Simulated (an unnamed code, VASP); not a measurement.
# TiTe2: VASP beside the unnamed code

Wanted: the spread between two codes on one cell, functional and k mesh. The cell is taken from a series of runs on this material, whose earlier steps may have relaxed, scaled, displaced or heated it; both programs get it as it stands.

Method: plane waves, with VASP 6.6.1 beside it; LDA, in the unnamed code.

## (1) The structure

The cell holds 3 atoms: 1 Ti and 2 Te. Its edges and angles: a = 3.730 Å, b = 3.730 Å, c = 20.000 Å, α = 90.0°, β = 90.0°, γ = 120.0°. It derives from TiTe2. Vacuum lies along c.

## (2) VASP: single point, LDA

A single point takes one fixed geometry, so differences don't come from the geometry; what else differs is listed under the comparison.

Lines of VASP's logs that name or quote its potential files are left out.

File INCAR:

```
SYSTEM = TiTe2
PREC = Accurate
ENCUT = 400
EDIFF = 1E-06
NELM = 120
ISMEAR = 0
SIGMA = 0.1
LREAL = .FALSE.
ALGO = Normal
GGA = PW92
NBANDS = 18
LASPH = .TRUE.
LORBIT = 11
LWAVE = .FALSE.
LCHARG = .FALSE.
ISIF = 2
LDIPOL = .TRUE.
IDIPOL = 3
DIPOL = 0.5 0.5 0.5
LVHAR = .TRUE.
GGA_COMPAT = .FALSE.
NELMDL = -8
```

File POSCAR:

```
TiTe2
1.0
    3.7300000000      0.0000000000      0.0000000000
   -1.8650000000      3.2302700000      0.0000000000
    0.0000000000      0.0000000000     20.0000000000
Ti Te
1 2
Direct
    0.0000000000      0.0000000000      0.5000000000
    0.3333333333      0.6666666667      0.5828000000
    0.6666666667      0.3333333333      0.4172000000
```

File KPOINTS:

```
Automatic mesh
0
Gamma
6 6 1
0 0 0
```

The projector-augmented-wave data sets are Ti_sv and Te (LDA family, release 64).

The run is started by

```bash
> mpirun -np 1 vasp_std
```

Numbers of over 12 decimals in the logs are rounded to 6 here.

The program printed:

```text
[banner, memory and clock lines left out]
running    1 mpi-ranks, on    1 nodes
 distrk:  each k-point on    1 cores,    1 groups
 distr:  one band on    1 cores,    1 groups

 POSCAR found type information on POSCAR TiTe
 POSCAR found :  2 types and       3 ions
|                                                                             |
|               ----> ADVICE to this user running VASP <----                  |
|                                                                             |
|     You enforced a specific xc type in the INCAR file but a different       |
|     [... a line on the potential file left out ...]
|     I HOPE YOU KNOW WHAT YOU ARE DOING!                                     |
|                                                                             |

 LDA part: xc-table for (Slater(with rela. corr.)+PW92), standard interpolation
 POSCAR, INCAR and KPOINTS ok, starting setup
 FFT: planning ... GRIDC
 FFT: planning ... GRID_SOFT
 FFT: planning ... GRID
 WAVECAR not read
 entering main loop
       N       E                     dE             d eps       ncg     rms          rms(c)
DAV:   1     0.135421453092E+03    0.13542E+03   -0.96352E+03   308   0.859E+02
DAV:   2    -0.319588792824E+01   -0.13862E+03   -0.13715E+03   330   0.228E+02
DAV:   3    -0.190890469936E+02   -0.15893E+02   -0.15828E+02   450   0.685E+01
DAV:   4    -0.200830796133E+02   -0.99403E+00   -0.99038E+00   360   0.159E+01
DAV:   5    -0.201781822663E+02   -0.95103E-01   -0.95074E-01   400   0.372E+00
DAV:   6    -0.201789488603E+02   -0.76659E-03   -0.76657E-03   352   0.458E-01
DAV:   7    -0.201789782050E+02   -0.29345E-04   -0.29344E-04   392   0.743E-02
DAV:   8    -0.201789784183E+02   -0.21332E-06   -0.21342E-06   344   0.743E-03    0.122E+01
DAV:   9    -0.199688859031E+02    0.21009E+00   -0.32385E+01   314   0.387E+01    0.145E+01
DAV:  10    -0.184613288630E+02    0.15076E+01   -0.33365E+01   332   0.349E+01    0.606E+00
DAV:  11    -0.180696527769E+02    0.39168E+00   -0.12904E+00   292   0.842E+00    0.221E+00
DAV:  12    -0.180127371860E+02    0.56916E-01   -0.58744E-01   358   0.495E+00    0.117E+00
DAV:  13    -0.180073150568E+02    0.54221E-02   -0.10026E-01   314   0.271E+00    0.570E-01
DAV:  14    -0.180053758790E+02    0.19392E-02   -0.23609E-02   278   0.118E+00    0.202E-01
[...]
DAV:  20    -0.180060359857E+02   -0.84075E-04   -0.87918E-06   298   0.149E-02    0.121E-02
DAV:  21    -0.180060743444E+02   -0.38359E-04   -0.48676E-06   248   0.812E-03    0.317E-03
DAV:  22    -0.180060845451E+02   -0.10201E-04   -0.78746E-07   254   0.460E-03    0.438E-03
DAV:  23    -0.180060894364E+02   -0.48913E-05   -0.11242E-06   258   0.255E-03    0.319E-03
DAV:  24    -0.180060983238E+02   -0.88874E-05   -0.32037E-07   196   0.147E-03    0.130E-03
DAV:  25    -0.180061043910E+02   -0.60672E-05   -0.54037E-07   234   0.339E-03    0.152E-03
DAV:  26    -0.180061057578E+02   -0.13668E-05   -0.55572E-08   184   0.109E-03    0.759E-04
DAV:  27    -0.180061062079E+02   -0.45007E-06   -0.19602E-08   168   0.552E-04
   1 F= -.18006106E+02 E0= -.18001732E+02  d E =-.874841E-02
```

OUTCAR, selected parts (step 2):

```text
ion  position               nearest neighbor table
   1  0.000  0.000  0.500-   2 2.72   3 2.72   3 2.72   2 2.72   3 2.72   2 2.72
   2  0.333  0.667  0.583-   1 2.72   1 2.72   1 2.72
   3  0.667  0.333  0.417-   1 2.72   1 2.72   1 2.72

  LATTYP: Found a hexagonal cell.
 ALAT       =     3.7300000000
 C/A-ratio  =     5.3619302949

 Subroutine GETGRP returns: Found 12 space group operations
 (whereof 12 operations were pure point group operations)

The static configuration has the point symmetry D_3d.

 Found      7 irreducible k-points:

   k-points           NKPTS =      7   k-points in BZ     NKDIM =      7   number of bands    NBANDS=     18

   dimension x,y,z NGX =    24 NGY =   24 NGZ =  140
   dimension x,y,z NGXF=    48 NGYF=   48 NGZF=  280

   ENCUT  =  400.0 eV  29.40 Ry    5.42 a.u.   6.08  6.08 32.61*2*pi/ulx,y,z

   NELECT =      24.0000    total number of electrons

 k-points in reciprocal lattice and weights: Automatic mesh
   0.00000000  0.00000000  0.00000000       0.028
   0.16666667  0.00000000  0.00000000       0.167
   0.33333333  0.00000000  0.00000000       0.167
   0.50000000  0.00000000  0.00000000       0.083
   0.16666667  0.16666667  0.00000000       0.167
   0.33333333  0.16666667  0.00000000       0.333
   0.33333333  0.33333333  0.00000000       0.056

 dipolmoment           0.000000      0.000000     -0.000000 electrons x Angstroem

 average (electrostatic) potential at core
       1 -82.6054       2 -95.9437       3 -95.9437

 E-fermi :  -1.3422

 k-point     1 :       0.0000    0.0000    0.0000
  band No.  band energies     occupation
    ...
      6     -12.4467      2.00000
      7      -5.5281      2.00000
      8      -2.9477      2.00000
      9      -2.9477      2.00000
     10      -2.4872      2.00000
     11      -0.8936      0.00000
     12      -0.8936      0.00000
     13      -0.6818      0.00000
     14      -0.0475      0.00000
     15      -0.0475      0.00000
    ...

 k-point     2 :       0.1667    0.0000    0.0000
  band No.  band energies     occupation
    ...
      8      -3.8885      2.00000
      9      -2.8980      2.00000
     10      -2.4730      2.00000
     11      -1.9481      2.00000
     12      -1.5111      1.98315
     13      -0.8923      0.00000
     14       0.0521      0.00000
     15       0.2634      0.00000
     16       1.2931      0.00000
     17       2.1231      0.00000
    ...

 k-point     3 :       0.3333    0.0000    0.0000
  band No.  band energies     occupation
    ...
      8      -4.7272      2.00000
      9      -4.1446      2.00000
     10      -2.9855      2.00000
     11      -2.4326      2.00000
     12      -1.9468      2.00000
     13      -1.2429      0.16059
     14       0.0779      0.00000
     15       0.1911      0.00000
     16       1.5428      0.00000
     17       2.0412      0.00000
    ...

  Total       -0.4873928     -0.4873914      0.7628815      0.0000000      0.0000000      0.0000000
  in kB       -3.2405002     -3.2404906      5.0721255      0.0000000      0.0000000      0.0000000
  external PRESSURE =      -0.4696218 kB  Pullay stress =       0.0000000 kB

  energy-cutoff  :      400.00
  volume of cell :      240.98
      direct lattice vectors                 reciprocal lattice vectors
     3.730000000  0.000000000  0.000000000     0.268096515  0.154785823  0.000000000
    -1.865000000  3.230270000  0.000000000     0.000000000  0.309571646  0.000000000
     0.000000000  0.000000000 20.000000000     0.000000000  0.000000000  0.050000000

 POSITION                                       TOTAL-FORCE (eV/Angst)
 -----------------------------------------------------------------------------------
      0.00000      0.00000     10.00000         0.000000      0.000000      0.000000
     -0.00000      2.15351     11.65600        -0.000000      0.000000      0.252593
      1.86500      1.07676      8.34400        -0.000000     -0.000000     -0.252593
 -----------------------------------------------------------------------------------
    total drift:                               -0.000000      0.000000      0.000000

  FREE ENERGIE OF THE ION-ELECTRON SYSTEM (eV)
  ---------------------------------------------------
  free  energy   TOTEN  =       -18.0061062079 eV

  energy  without entropy=      -17.9973578029  energy(sigma->0) =      -18.00173201

 vacuum level on the upper side and lower side of the slab         3.898         3.898

 total charge
# of ion       s       p       d       tot
------------------------------------------
    1        2.177   6.145   1.921  10.243
    2        1.386   2.039   0.038   3.464
    3        1.386   2.039   0.038   3.464
--------------------------------------------------
tot          4.950  10.223   1.998  17.171

[... 3 further parts left out ...]
```

The run ends at a pressure of -0.05 GPa, with forces up to 0.25 eV/Å.

## (3) the unnamed code: single point, LDA

The unnamed code runs on its PAW soft_1 files.

The same cell, functional (in two slightly different forms), mesh and smearing now go to the unnamed code, which takes its cutoff from its data sets.

File input.yaml:

```yaml
crystal:
  lattice:
    - [3.73, 0.0, 0.0]
    - [-1.865, 3.23027, 0.0]
    - [0.0, 0.0, 20.0]
  atoms:
    - { symbol: Ti, position: [0.0, 0.0, 0.5] }
    - { symbol: Te, position: [0.333333, 0.666667, 0.5828] }
    - { symbol: Te, position: [0.666667, 0.333333, 0.4172] }
  periodic: [true, true, false]
kpoints:
  mp_grid: { grid: [6, 6, 1] }
hamiltonian:
  xc: lda
  pseudopotentials: { kind: paw, paw: { folder: soft_1 }, xc_functional: pbe }
scf:
  occupations: { method: gaussian, width: 0.1 }
output:
  forces: true
  stress: true
  eigenvalues: true
```

The run is started by

```bash
> dft run input.yaml --threads 4 --pin off --max-ram 16384MiB --backend cpu --events-out ev --progress --plain --runs-dir out
```

The program printed:

```text
Warning: crystal.periodic: the lattice vector that does not repeat stood 0.000° off the slab's normal, 20.000 Å along it as the deck builds it. The run solves the slab on a vector along the normal, 30.424 Å long, with every atom where it was (on the deck's vector they left 16.69 Å outside them, and the widest stretch free of ions among them is 1.66 Å). A fractional position that the run reports is one of the run's ce [...]
Warning: the atoms were moved onto the symmetric positions of the space group found under crystal.symmetry.tolerance 1.0e-5 (fractional; no operation is sought that the atoms, as they stand in a round, miss by more than twice it, and no atom is moved by as much as it), and the run uses the moved positions. Before a round's move an operation carried an atom to 3.73e-6 Å from where it should land, the largest such dist [...]
crystal.periodic: the lattice vector that does not repeat stood 0.000° off the slab's normal, 20.000 Å along it as the deck builds it. The run solves the slab on a vector along the normal, 30.424 Å long, with every atom where it was (on the deck's vector they left 16.69 Å outside them, and the widest stretch free of ions among them is 1.66 Å). A fractional position that the run reports is one of the run's cell, which [...]
Engine: dft, aarch64-unknown-linux-gnu
Pseudopotentials: kind: paw
Pseudopotential: Ti, paw, valence charge 12, recommended cutoff 420 eV (normal), soft_1/Ti.paw
Pseudopotential: Te, paw, valence charge 16, recommended cutoff 420 eV (normal), soft_1/Te.paw
Functional definition: SPW92
  exchange = slater_x
  correlation = pw_c
Crystal: 3 atoms, lattice volume = 366.576 Å³
Basis set: ecut = 420 eV, 7193 PW (Γ)
Bands: 27, of which v1, the nominal top of the filled ones, is band 22 counted from 1 (21 counted from 0)
Symmetry: 12 space group operations
Space group: P-3m1 (ITA 164), of the structure as read, at distance tolerance 7.2e-5 Å
k-points: 7 of 36
Non-local potential: Ti, projectors of the file, l = 0: 3, l = 1: 2, l = 2: 3, l = 3: 1
Non-local potential: Te, projectors of the file, l = 0: 2, l = 1: 2, l = 2: 2, l = 3: 1
PAW form: soft (Blöchl's): semilocal exchange-correlation on the pseudo side does not see the compensation charge
PAW frozen core: Ti, regenerated for the run's functional, and the local potential with it (the file was generated under x = pbe(κ = 0.804, μ = 0.219515), c = pbe(β = 0.066725))
PAW frozen core: Te, regenerated for the run's functional, and the local potential with it (the file was generated under x = pbe(κ = 0.804, μ = 0.219515), c = pbe(β = 0.066725))
PAW one-centre angular grid: Ti, 590 points (default); XC on 64 Gauss nodes
PAW one-centre angular grid: Te, 590 points (default); XC on 64 Gauss nodes
Initial density: superposition of atomic densities (neutral atoms: chi_scale 0, normalization atom)
Initial wavefunctions: pseudopotential atomic-orbital guess
Functional: x = slater, c = lda
SCF iter   1: F=—  HF=-16107.185209 eV  |F-HF|=—  |Δ(HF+E_count)|=         —  Δρ=1.36e-2  dr2=1.85e0  ethr=3.10e-3  ⟨swp⟩=14.4  Hψ=1384  notcnv=0
preconditioner: auto → LDOS  [insulator: Δε(μ)=0.267 eV  Ē_g=6.415 eV  σ=0.100 eV  W_gap=0.53  n_scr=18 (ndim 8)  ℏωp=7.8 eV  f_vac=0.748  D(μ)=1.76/eV (n_scr^D=8)  ε∞_Penn≈2.5  β→1.0]
SCF iter   2: F=—  HF=-16107.096806 eV  |F-HF|=—  |Δ(HF+E_count)|=   8.84e-2  Δρ=1.04e-2  dr2=1.61e0  ethr=3.10e-3  ⟨swp⟩=4.3  Hψ=492  notcnv=0  defer=4
SCF iter   3: F=—  HF=-16106.742210 eV  |F-HF|=—  |Δ(HF+E_count)|=   3.55e-1  Δρ=2.44e-3  dr2=2.67e-2  ethr=3.10e-3  ⟨swp⟩=4.6  Hψ=468  notcnv=0  defer=4
SCF iter   4: F=—  HF=-16106.734341 eV  |F-HF|=—  |Δ(HF+E_count)|=   7.87e-3  Δρ=7.52e-4  dr2=1.67e-3  ethr=6.06e-5  ⟨swp⟩=3.3  Hψ=458  notcnv=0  defer=4
SCF iter   5: F=—  HF=-16106.734282 eV  |F-HF|=—  |Δ(HF+E_count)|=   5.88e-5  Δρ=3.05e-4  dr2=6.06e-4  ethr=3.80e-6  ⟨swp⟩=2.9  Hψ=349  notcnv=0  defer=4
SCF iter   6: F=—  HF=-16106.734272 eV  |F-HF|=—  |Δ(HF+E_count)|=   1.03e-5  Δρ=6.47e-5  dr2=1.66e-5  ethr=1.38e-6  ⟨swp⟩=2.6  Hψ=237  notcnv=0  defer=4
SCF iter   7: F=—  HF=-16106.734362 eV  |F-HF|=—  |Δ(HF+E_count)|=   8.94e-5  Δρ=1.89e-5  dr2=1.30e-6  ethr=3.76e-8  ⟨swp⟩=3.6  Hψ=444  notcnv=0  defer=4
SCF iter   8: F=-16106.734365 eV  HF=-16106.734365 eV  |F-HF|=2.07e-7  |Δ(HF+E_count)|=   3.45e-6  Δρ=3.64e-6  dr2=5.44e-8  ethr=2.27e-10  ⟨swp⟩=13.7  Hψ=1223  notcnv=0
SCF 1 converged in 8 iterations: F = -16106.734365 eV  dr2 = 5.44e-8
  greatest PAW one-centre occupation: 0.999 electrons in one spin orbital (limit 2), on the Te atom at site 2 (counted from 0), in its partial waves of l = 2
SCF converged after 8 iterations
Free energy (F): -16106.734365 eV
Harris-Foulkes:  -16106.734365 eV  (|F-HF|=2.07e-7)
Internal energy: -16106.725643 eV  (E = F + TS)
E sigma→0 (E₀):  -16106.730004 eV
Entropy (-TS):   -0.008722 eV (-2.907 meV/atom)
Fermi energy:    -5.229808 eV
--- Per-component energies (eV) ---
  E_band       = -1336.454357
  E_kinetic    = 628.462434
  E_local      = -89543.171207  (includes V_loc(G=0)·N_el)
  E_nonlocal   = 209.725664
  E_hartree    = 44346.992159
  E_xc         = -359.202352
  E_vxc        = -350.329210  (∫ρ·V_xc dr)
  E_paw        = -10033.542429  (= ΣΔE_a)
  E_vpaw       = -975.130342  (= ΣTr[D̂ρ^β])
  E_aug_tail   = 0.000056  (compensation charges beyond the density's cutoff)
  E_ewald      = 38642.326798
  E_core_change = 1.683235  (= ΣΔE_core)
  E_smearing   = -0.008722  (= −TS)
  E_closure    = 0.000000  (closes the sum)
  Σ components = -16106.734365   (vs F -16106.734365, Δ=0.00e0)
--- Forces (eV/Å), atoms counted from 1 ---
  atom   1  Ti    -0.00000000    -0.00000000     0.00000000
  atom   2  Te     0.00000000    -0.00000000     0.22478749
  atom   3  Te    -0.00000000     0.00000000    -0.22478749
  max |Σ_I F_I| component: 8.33e-17 eV/Å
--- 2D stress c σ (N/m, compression-positive) ---
       -0.641436      -0.000000       0.000000
       -0.000000      -0.641436      -0.000000
        0.000000       0.000000       0.000000
  P = ½ c Tr σ = -0.6414 N/m
--- Band table (eV; the first three rows and the last of 7) ---
  k-point 0: bands = [... 18 lower, -6.8313, -6.3815, -4.7740, -4.7740, -4.5698, -3.9462, -3.9462, -1.4378, ... 1 higher]
  k-point 1: bands = [... 18 lower, -6.7826, -6.3674, -5.8476, -5.3971, -4.7786, -3.8362, -3.6288, -2.5984, ... 1 higher]
  k-point 2: bands = [... 18 lower, -8.0361, -6.8718, -6.3354, -5.8359, -5.1298, -3.8074, -3.6939, -2.3432, ... 1 higher]
  k-point 6: bands = [... 18 lower, -8.9100, -7.8042, -7.0285, -7.0285, -4.2116, -3.8648, -3.8648, -2.5184, ... 1 higher]
```

Elapsed: 1.5 s, on 4 threads of Arm Neoverse V2, shared host; peak memory 0.61 GiB.

The column dr2 measures how far the density is from self-consistency, as an energy; F and HF (Harris–Foulkes) agree once it is small.

## (4) Comparison

Known differences besides the potentials themselves: the unnamed code cuts the interaction across the vacuum, VASP repeats the sheet with a dipole correction (LDIPOL); the data sets hold 44 valence electrons in the unnamed code (on its PAW soft_1 files) and 24 in VASP; the cutoff is 420 eV in the unnamed code and 400 eV in VASP; VASP's log shows a relativistic correction to its local exchange, the unnamed code's none. Total energies have different zeros and are not compared.

Forces (eV/Å; atoms numbered as in POSCAR):

```csv
atom,"unnamed code x, y, z","VASP x, y, z"
Ti1,"0.000, 0.000, 0.000","0.000, 0.000, 0.000"
Te2,"0.000, 0.000, 0.225","0.000, 0.000, 0.253"
Te3,"0.000, 0.000, -0.225","0.000, 0.000, -0.253"
```

The forces differ by 13 meV/Å r.m.s., which is 11.0 % of the r.m.s. force of 0.119 eV/Å (both taken over all components). Where the cell holds vacuum, a pressure given here is an average over it and none of the material.

## (5) Further runs

Further runs change the set-up of one program: the unnamed code's method, potentials or start, or VASP's data sets, cutoff or form of LDA. The table gives that difference for each run.

```csv
run,r.m.s. force difference (meV/Å)
as above,13
VASP with the data sets Ti and Te_sv_GW and a cutoff of 520 eV,21
```

## (6) Results

* r.m.s. force difference (single point, LDA): 13 meV/Å

In words: The r.m.s. force difference is 13 meV/Å (single point, LDA), beyond the 12 meV/Å picked in this series as the mark of a large difference. The data sets hold unlike numbers of valence electrons (44 in the unnamed code and 24 in VASP), so part of the differences may come from the potentials. Single point, LDA, VASP with the data sets Ti and Te_sv_GW and a cutoff of 520 eV: r.m.s. force difference goes from 13 to 21 meV/Å. Such differences can come from data sets, numerical settings and the points named under the comparisons, not from the functional's error against experiment.

[Lines on the potential files, build, host, timing and source positions are cut from VASP's logs without a mark.]

[Logs are printed without paths, hosts, clocks, repeated set-up lines and the standing remarks that a program may print on its own settings, such as how far it seeks lower states.]

[Hosts, paths, dates, database ids (printed as entryN), source tags and the programs' standing remarks are cut or masked in the printed files.]

[VASP runs that did not converge can be left out without a line of their own.]
